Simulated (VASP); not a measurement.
# Ga4BiN3 (I-42m) in VASP: single point with PBE

Aim: the single point of Ga4BiN3 with PBE.

All numbers are computed with VASP 6.6.1; they aren't measurements. Logs are shortened: lines on timing, memory, paths and dates and some standing lists are left out, and cuts for length are marked.

### 1 The cell of the first run

The structure is tetragonal, space group I-42m (No. 121). The conventional cell has a = 5.120 Å, b = 5.120 Å, c = 9.585 Å, α = 90.00°, β = 90.00°, γ = 90.00°. N (site symmetry -4) has 4 Ga at 2.10 Å within 2.8 Å. Within 2.7 Å of N (site symmetry -42m) lie 4 Ga at 2.02 Å. Within 2.7 Å of Ga (site symmetry m) lie 3 N at 2.02 to 2.10 Å and 1 Bi at 2.56 Å. Bi (site symmetry -42m) has 8 Ga at 2.56 to 3.71 Å and 12 N at 3.51 to 3.62 Å within 3.8 Å.

### 2 Single point, PBE

The input, INCAR:

```
SYSTEM = Ga4BiN3
PREC = Accurate ; ENCUT = 520
EDIFF = 1E-6 ; ISMEAR = -1
SIGMA = 0.02 ; LREAL = .FALSE.
LASPH = .TRUE. ; NELM = 60
ALGO = Normal ; ISIF = 2
LWAVE = .FALSE. ; LCHARG = .FALSE.
GGA = PE ; NBANDS = 51
```

The input, KPOINTS:

```
regular mesh
0
G
  8 8 8
  0 0 0
```

The input, POSCAR:

```
Ga4BiN3
1.0
   -2.5599254308      2.5599254308      4.7926210555
    2.5599254308     -2.5599254308      4.7926210555
    2.5599254308      2.5599254308     -4.7926210555
N Ga Bi
3 4 1
Direct
    0.2500000000      0.7500000000      0.5000000000
    0.5000000000      0.5000000000      0.0000000000
    0.7500000000      0.2500000000      0.5000000000
    0.8471341514      0.4412670434      0.0000000000
    0.1528658486      0.1528658486      0.5941328920
    0.4412670434      0.8471341514      0.0000000000
    0.5587329566      0.5587329566      0.4058671080
    0.0000000000      0.0000000000      0.0000000000
```

Potentials or basis: VASP PAW PBE potentials, release 64 (N, Ga_d, Bi_d).

Command:

```bash
$ cat potpaw_PBE.64/N/POTCAR potpaw_PBE.64/Ga_d/POTCAR potpaw_PBE.64/Bi_d/POTCAR > POTCAR
$ mpirun -np 1 vasp_std > vasp.out
```

OUTCAR:

```text
SYSTEM = Ga4BiN3
   PREC = Accurate
   ENCUT = 520
   EDIFF = 1E-6
   ISMEAR = -1
   LREAL = .FALSE.
   LASPH = .TRUE.
   NELM = 60
   ISIF = 2
   GGA = PE

 ion  position               nearest neighbor table
   1  0.250  0.750  0.500-   7 2.10   6 2.10   4 2.10   5 2.10
   2  0.500  0.500  0.000-   5 2.02   4 2.02   6 2.02   7 2.02
   3  0.750  0.250  0.500-   7 2.10   4 2.10   6 2.10   5 2.10
   4  0.847  0.441  0.000-   2 2.02   1 2.10   3 2.10   8 2.56
   5  0.153  0.153  0.594-   2 2.02   1 2.10   3 2.10   8 2.56
   6  0.441  0.847  0.000-   2 2.02   3 2.10   1 2.10   8 2.56
   7  0.559  0.559  0.406-   2 2.02   1 2.10   3 2.10   8 2.56
   8  0.000  0.000  0.000-   5 2.56   7 2.56   6 2.56   4 2.56

  LATTYP: Found a body centered tetragonal cell.
 ALAT       =     5.1198508616
 C/A-ratio  =     1.8721721335

  Lattice vectors:

 A1 = (  -2.5599254308,   2.5599254308,   4.7926210555)
 A2 = (   2.5599254308,  -2.5599254308,   4.7926210555)
 A3 = (   2.5599254308,   2.5599254308,  -4.7926210555)

Analysis of symmetry for initial positions (statically):
=====================================================================
 Subroutine PRICEL returns:
 Original cell was already a primitive cell.

 Routine SETGRP: Setting up the symmetry group for a
 body centered tetragonal supercell.

 Subroutine GETGRP returns: Found  8 space group operations
 (whereof  8 operations were pure point group operations)
 out of a pool of 16 trial point group operations.

The static configuration has the point symmetry D_2d.

Analysis of symmetry for dynamics (positions and initial velocities):
=====================================================================
 Subroutine PRICEL returns:
 Original cell was already a primitive cell.

 Routine SETGRP: Setting up the symmetry group for a
 body centered tetragonal supercell.

 Subroutine GETGRP returns: Found  8 space group operations
 (whereof  8 operations were pure point group operations)
 out of a pool of 16 trial point group operations.

The dynamic configuration has the point symmetry D_2d.

 Subroutine INISYM returns: Found  8 space group operations
 (whereof  8 operations are pure point group operations),
 and found     1 'primitive' translations

----------------------------------------------------------------------------------------

                                     Primitive cell
[... 107 lines left out ...]
   IBRION =     -1    ionic relax: 0-MD 1-quasi-New 2-CG
   NFREE  =      0    steps in history (QN), initial steepest desc. (CG)
   ISIF   =      2    stress and relaxation
   ISYM   =      2    0-nonsym 1-usesym 2-fastsym
   POTIM  = 0.5000    time-step for ionic-motion
   TEBEG  =    0.0;   TEEND  =   0.0 temperature during run
   PSTRESS=    0.0 pullay stress
   NELECT =      82.0000    total number of electrons
   NUPDOWN=      -1.0000    fix difference up-down
   EMIN   =  10.00;   EMAX   =-10.00  energy-range for DOS
   EFERMI =   0.00;   METHOD = LEGACY
   ISMEAR =    -1;   SIGMA  =   0.02  broadening in eV -4-tet -1-fermi 0-gaus
   EFERMI_NEDOS =   21; number of points for ismear=-14 and -15
   IALGO  =     38    algorithm
   IMIX   =      4    mixing-type and parameters
     AMIX     =   0.40;   BMIX     =  1.00
     AMIX_MAG =   1.60;   BMIX_MAG =  1.00
  volume/ion in A,a.u.               =      15.70       105.97
  Fermi-wavevector in a.u.,A,eV,Ry     =   1.420093  2.683587 27.438393  2.016665
  Thomas-Fermi vector in A             =   2.541045
   LORBIT       =      0    0 simple, 1 ext, 2 COOP (PROOUT), +10 PAW based schemes
   GGA     = PE    functional components
   LHFCALC =     F    Hartree Fock is set to
   AEXX    =    0.0000 exact exchange contribution
   IVDW    =     0    specifies the selected vdW correction
   LEPSILON=     F    determine dielectric tensor
   LRPA    =     F    only Hartree local field effects (RPA)
 non-spin polarized calculation
  energy-cutoff  :      520.00
  volume of cell :      125.63
 maximum number of plane-waves:      3422
 NGX is ok and might be reduce to    48
   NGX = 23   NGY = 23   NGZ = 23

 number of electron      82.0000013 magnetization

 Free energy of the ion-electron system (eV)
  ---------------------------------------------------
  ext. energy  EPLUGINS =         0.00000000
  ---------------------------------------------------
  free energy    TOTEN  =       -39.49285835 eV

  energy without entropy =      -39.49211602  energy(sigma->0) =      -39.49248719

 E-fermi :   5.7158     XC(G=0): -10.8615

 val. band max:        5.7148089732   @ k =  -0.3750   0.3750   0.0000
 cond. band min:       5.7473079563   @ k =   0.1250  -0.0000   0.0000
 fundamental gap:      0.0324989831
 Fermi energy:         5.7158047389

 k-point     1 :       0.0000    0.0000    0.0000
  band No.  band energies     occupation
      1     -16.1159      2.00000
      2     -16.1159      2.00000
      3     -16.1080      2.00000
      4     -16.0593      2.00000
      5     -16.0284      2.00000
      6     -10.2032      2.00000
[... 1285 lines left out ...]
     50      12.4127      0.00000
     51      12.9234      0.00000

 [... further k-points ...]

------------------------ aborting loop because EDIFF is reached ----------------------------------------

  FORCE on cell =-STRESS in cart. coord.  units (eV):
  Direction    XX          YY          ZZ          XY          YZ          ZX
  --------------------------------------------------------------------------------------
  -------------------------------------------------------------------------------------
  Total        0.1167131      0.1167131      0.0676741      0.0000000      0.0000000      0.0000000
  in kB        1.4884785      1.4884785      0.8630691      0.0000000      0.0000000      0.0000000
  external PRESSURE =       1.2800087 kB  Pullay stress =       0.0000000 kB

 VOLUME and BASIS-vectors are now :
 -----------------------------------------------------------------------------
  energy-cutoff  :      520.00
  volume of cell :      125.63
      direct lattice vectors                 reciprocal lattice vectors
    -2.559925431  2.559925431  4.792621055     0.000000000  0.195318189  0.104327047
     2.559925431 -2.559925431  4.792621055     0.195318189  0.000000000  0.104327047
     2.559925431  2.559925431 -4.792621055     0.195318189  0.195318189  0.000000000

 POSITION                                       TOTAL-FORCE (eV/Angst)
 -----------------------------------------------------------------------------------
      2.55993      0.00000      2.39631         0.000000     -0.000000      0.000000
      0.00000      0.00000      4.79262         0.000000      0.000000      0.000000
      0.00000      2.55993      2.39631         0.000000      0.000000      0.000000
     -1.03899      1.03899      6.17482        -0.003236      0.003236     -0.006417
      1.52094      1.52094     -1.38220        -0.003236     -0.003236      0.006417
      1.03899     -1.03899      6.17482         0.003236     -0.003236     -0.006417
      1.03899      1.03899      3.41042         0.003236      0.003236      0.006417
      0.00000      0.00000      0.00000         0.000000      0.000000      0.000000
 -----------------------------------------------------------------------------------
    total drift:                                0.000010      0.000010      0.000006

  FREE ENERGIE OF THE ION-ELECTRON SYSTEM (eV)
  ---------------------------------------------------
  free  energy   TOTEN  =       -39.4928583507 eV

  energy  without entropy=      -39.4921160231  energy(sigma->0) =      -39.49248719
```

OSZICAR:

```text
N       E                     dE             d eps       ncg     rms          rms(c)
DAV:   1     0.920650467959E+03    0.92065E+03   -0.37814E+04  6339   0.277E+03
DAV:   2     0.133081433676E+03   -0.78757E+03   -0.75459E+03  6114   0.700E+02
DAV:   3    -0.285506971397E+02   -0.16163E+03   -0.15512E+03  6892   0.227E+02
DAV:   4    -0.450428857023E+02   -0.16492E+02   -0.16173E+02  8020   0.690E+01
DAV:   5    -0.455531370762E+02   -0.51025E+00   -0.50839E+00  8260   0.131E+01    0.137E+01
DAV:   6    -0.396037252491E+02    0.59494E+01   -0.25462E+01 10557   0.400E+01    0.537E+00
DAV:   7    -0.395354957254E+02    0.68230E-01   -0.38597E+00  6567   0.113E+01    0.365E+00
DAV:   8    -0.395041888951E+02    0.31307E-01   -0.74927E-01  8438   0.410E+00    0.139E+00
DAV:   9    -0.394920144512E+02    0.12174E-01   -0.10979E-01  6833   0.255E+00    0.402E-01
DAV:  10    -0.394924203982E+02   -0.40595E-03   -0.16892E-02  7819   0.887E-01    0.283E-01
DAV:  11    -0.394926033048E+02   -0.18291E-03   -0.49092E-03  7582   0.464E-01    0.137E-01
DAV:  12    -0.394928721080E+02   -0.26880E-03   -0.12422E-03  7086   0.354E-01    0.518E-02
DAV:  13    -0.394928525469E+02    0.19561E-04   -0.32395E-04  8681   0.185E-01    0.355E-02
DAV:  14    -0.394928582324E+02   -0.56855E-05   -0.73368E-05  8070   0.399E-02    0.139E-02
DAV:  15    -0.394928583507E+02   -0.11828E-06   -0.67199E-06  6660   0.273E-02
   1 F= -.39492858E+02 E0= -.39492487E+02  d E =-.742328E-03
```

Run time: 4.1 min. Hardware: 1 thread of Intel Xeon 6975P-C (Granite Rapids), shared host; peak memory 0.52 GiB.

What came out:

* Free energy: -39.4929 eV
* Pressure: 0.1 GPa
* Largest force: 0.008 eV/Å
* Band gap on the k mesh: zero (bands 41 and 42 overlap by 0.17 eV)

Forces on the atoms (eV/Å):
```
N    0.000  0.000  0.000
N    0.000  0.000  0.000
N    0.000  0.000  0.000
Ga  -0.003  0.003 -0.006
Ga  -0.003 -0.003  0.006
Ga   0.003 -0.003 -0.006
Ga   0.003  0.003  0.006
Bi   0.000  0.000  0.000
```

Levels at points of the mesh, in eV from the Fermi level:
```
           k point  band 39  band 40  band 41  band 42  band 43  band 44
(0.00, 0.00, 0.00)    -1.22    -0.39    -0.17    -0.17     2.39     2.47
(0.50, 0.00, 0.00)    -1.45    -1.36    -0.57     1.90     2.68     3.83
(0.50, 0.50, 0.00)    -0.67    -0.64    -0.01     1.02     1.92     3.02
(0.50, 0.50, 0.50)    -2.26    -0.41    -0.41     0.41     2.41     2.76
```

Caveat: spin-orbit coupling is left out, which moves the levels of the heavy elements.

The gap in the log of VASP goes by the Fermi energy; the results here count the filled bands.